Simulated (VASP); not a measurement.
Output of a VASP run:

### OSZICAR
```
       N       E                     dE             d eps       ncg     rms          rms(c)
DAV:   1     0.332518850325E+03    0.33252E+03   -0.18991E+04  5984   0.148E+03
DAV:   2    -0.109728719675E+02   -0.34349E+03   -0.33171E+03  5648   0.422E+02
DAV:   3    -0.304636126413E+02   -0.19491E+02   -0.18892E+02  6729   0.106E+02
DAV:   4    -0.308843689517E+02   -0.42076E+00   -0.41935E+00  6031   0.149E+01
DAV:   5    -0.308898359289E+02   -0.54670E-02   -0.54651E-02  6427   0.199E+00    0.183E+01
DAV:   6    -0.317916443659E+02   -0.90181E+00   -0.40440E+01  5876   0.652E+01    0.203E+01
DAV:   7    -0.282008276480E+02    0.35908E+01   -0.16052E+01  5734   0.449E+01    0.528E+00
DAV:   8    -0.282645063967E+02   -0.63679E-01   -0.99248E-01  5768   0.536E+00    0.288E+00
DAV:   9    -0.282523768126E+02    0.12130E-01   -0.13695E-01  5966   0.338E+00    0.105E+00
DAV:  10    -0.282532730422E+02   -0.89623E-03   -0.16084E-02  5957   0.964E-01    0.523E-01
DAV:  11    -0.282533506272E+02   -0.77585E-04   -0.29243E-03  6184   0.484E-01    0.185E-01
DAV:  12    -0.282534214612E+02   -0.70834E-04   -0.43673E-04  6788   0.180E-01    0.542E-02
DAV:  13    -0.282534135607E+02    0.79005E-05   -0.63330E-05  6329   0.556E-02    0.235E-02
DAV:  14    -0.282534125457E+02    0.10150E-05   -0.10566E-05  6003   0.225E-02    0.115E-02
DAV:  15    -0.282534108908E+02    0.16549E-05   -0.21519E-06  6130   0.126E-02    0.309E-03
DAV:  16    -0.282534098309E+02    0.10599E-05   -0.27531E-07  4764   0.401E-03    0.166E-03
DAV:  17    -0.282534097426E+02    0.88224E-07   -0.44237E-08  2893   0.190E-03
   1 F= -.28253410E+02 E0= -.28253489E+02  d E =0.236375E-03  mag=     5.3663
```

File OUTCAR:
```
------------------------ aborting loop because EDIFF is reached ----------------------------------------
  FORCE on cell =-STRESS in cart. coord.  units (eV):
  Direction    XX          YY          ZZ          XY          YZ          ZX
  --------------------------------------------------------------------------------------
  Total        1.0779357      1.0779354      1.1796590      0.0000000      0.0000000      0.0000000
  in kB       28.1239822     28.1239738     30.7780032      0.0000000      0.0000000      0.0000000
  external PRESSURE =      29.0086531 kB  Pullay stress =       0.0000000 kB
  volume of cell :       61.41
      direct lattice vectors                 reciprocal lattice vectors
     1.804906227 -3.126188820  0.000000000     0.277022702 -0.159939156  0.000000000
     1.804906227  3.126188820  0.000000000     0.277022702  0.159939156  0.000000000
     0.000000000  0.000000000  5.441602005     0.000000000  0.000000000  0.183769412
 POSITION                                       TOTAL-FORCE (eV/Angst)
 -----------------------------------------------------------------------------------
      0.00000      0.00000      2.72080        -0.000000     -0.000000      0.000000
      0.00000      0.00000      0.00000         0.000000     -0.000000      0.000000
      1.80491      1.04207      1.36040         0.000000      0.000000      0.000000
      1.80491     -1.04207      4.08120        -0.000000     -0.000000      0.000000
 -----------------------------------------------------------------------------------
    total drift:                                0.000000      0.000000      0.000000
  FREE ENERGIE OF THE ION-ELECTRON SYSTEM (eV)
  ---------------------------------------------------
  free  energy   TOTEN  =       -28.2534097426 eV

  energy  without entropy=      -28.2536461177  energy(sigma->0) =      -28.25348853

 total charge

# of ion       s       p       d       tot
------------------------------------------
    1        0.300   6.285   5.150  11.735
    2        0.300   6.285   5.150  11.735
    3        1.212   1.554   0.069   2.835
    4        1.212   1.554   0.069   2.835
--------------------------------------------------
tot          3.023  15.677  10.439  29.140

 magnetization (x)

# of ion       s       p       d       tot
------------------------------------------
    1        0.029   0.024   2.694   2.748
    2        0.029   0.024   2.694   2.748
    3       -0.002  -0.114   0.007  -0.109
    4       -0.002  -0.114   0.007  -0.109
--------------------------------------------------
tot          0.055  -0.178   5.402   5.278
```
(Selected blocks of OUTCAR.)

**POSCAR**
```
MnAs
1
    1.8049062268    -3.1261888203     0.0000000000
    1.8049062268     3.1261888203     0.0000000000
    0.0000000000     0.0000000000     5.4416020050
Mn As
2 2
Direct
  0.0000000000   0.0000000000   0.5000000000
  0.0000000000   0.0000000000   0.0000000000
  0.3333330000   0.6666670000   0.2500000000
  0.6666670000   0.3333330000   0.7500000000
```

Task: Reconstruct the remaining input files.

Result: One answer among several that fit: the input of the run itself, PBE GGA, plane waves, VASP's PBE PAW potentials (set 64).

KPOINTS:
```
Automatic mesh
0
Gamma
10 10 6
0 0 0
```

### INCAR
```
SYSTEM = MnAs
PREC = Accurate
ENCUT = 480
EDIFF = 1E-7
NELM = 100
ALGO = Normal
LREAL = .FALSE.
LASPH = .TRUE.
ISMEAR = 1
SIGMA = 0.1
GGA = PE
LMAXMIX = 4
ISPIN = 2
MAGMOM = 2.9 2.9 -0.1 -0.1
LORBIT = 10
LWAVE = .FALSE.
LCHARG = .FALSE.
ISIF = 2
```

POTCAR, in this order: Mn_pv As (PBE.64 set). Program: vasp_std.

The compound is MnAs in the NiAs type structure. This cell was strained or had an atom moved on purpose.
